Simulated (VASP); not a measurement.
VASP runs on NaH₂Pd₃ (space group Cmmm) share one base input (PBEsol GGA, plane waves, VASP's PBE PAW potentials (set 64)) and change the settings named in each case.

INCAR:
```
ALGO=Normal
EDIFF=1E-6
ENCUT=300
GGA=PS
ISIF=2
ISMEAR=-1
LASPH=.True.
LCHARG=.False.
LMAXMIX=4
LREAL=.False.
LWAVE=.False.
NELM=100
PREC=Accurate
SIGMA=0.1
SYSTEM=NaH2Pd3
```

### POSCAR
```
NaH2Pd3
1
    2.8265700000    -4.3103050000     0.0000000000
    2.8265700000     4.3103050000     0.0000000000
    0.0000000000     0.0000000000     2.8135600000
Na H Pd
1 2 3
Direct
  0.5000000000   0.5000000000   0.0000000000
  0.2156300000   0.7843700000   0.0000000000
  0.7843700000   0.2156300000   0.0000000000
  0.0000000000   0.0000000000   0.0000000000
  0.5000000000   0.0000000000   0.5000000000
  0.0000000000   0.5000000000   0.5000000000
```

**KPOINTS**
```
Automatic mesh
0
Gamma
5 5 8
0 0 0
```

POTCAR, in this order: Na_pv H Pd (PBE.64 set). Program: vasp_std.

```
change                                                                                                                                                              E(σ→0) (eV/atom)  pressure (GPa)  largest force (eV/Å)  −TS (eV)
------------------------------------------------------------------------------------------------------------------------------------------------------------------  ----------------  --------------  --------------------  --------
base run                                                                                                                                                                     -4.5116           -3.57                 0.012   -0.0597
GGA removed, POTCAR Na_pv H Pd (LDA.64 set)                                                                                                                                  -4.8744               …                     …         …
GGA_COMPAT = .FALSE., LNONCOLLINEAR = .TRUE., LSORBIT = .TRUE., MAGMOM = 0.0 0.0 0.0 0.0 0.0 0.0 0.0 0.0 0.0 0.0 0.0 0.0 0.0 0.0 0.0 0.0 0.0 0.0, program vasp_ncl           -4.5287               …                     …         …
KPOINTS 1×1×1 Γ-centred mesh                                                                                                                                                 -4.7100            8.51                 0.088   -0.2903
```

Complete the blanks.

- GGA_COMPAT = .FALSE., LNONCOLLINEAR = .TRUE., LSORBIT = .TRUE., MAGMOM = 0.0 0.0 0.0 0.0 0.0 0.0 0.0 0.0 0.0 0.0 0.0 0.0 0.0 0.0 0.0 0.0 0.0 0.0, program vasp_ncl, pressure (GPa): -3.54
- GGA_COMPAT = .FALSE., LNONCOLLINEAR = .TRUE., LSORBIT = .TRUE., MAGMOM = 0.0 0.0 0.0 0.0 0.0 0.0 0.0 0.0 0.0 0.0 0.0 0.0 0.0 0.0 0.0 0.0 0.0 0.0, program vasp_ncl, largest force (eV/Å): 0.010
- GGA_COMPAT = .FALSE., LNONCOLLINEAR = .TRUE., LSORBIT = .TRUE., MAGMOM = 0.0 0.0 0.0 0.0 0.0 0.0 0.0 0.0 0.0 0.0 0.0 0.0 0.0 0.0 0.0 0.0 0.0 0.0, program vasp_ncl, −TS (eV): -0.0598
- GGA removed, POTCAR Na_pv H Pd (LDA.64 set), pressure (GPa): -7.47
- GGA removed, POTCAR Na_pv H Pd (LDA.64 set), largest force (eV/Å): 0.029
- GGA removed, POTCAR Na_pv H Pd (LDA.64 set), −TS (eV): -0.0592

Energies of different potentials or functionals have different zeros.  At 300 eV the pressure can carry a Pulay error.

Left out are runs that ran out of time, are held back, or changed the cell or the kind of run, fixed moments of cells without a moment, rows past the twelfth, gaps on odd meshes, pressures of charged cells and columns that move by less than the noise.

The structure comes from a computed database's NaH2Pd3 entry (Cmmm); how it stands against other phases isn't given here. The cell was not relaxed at this level.
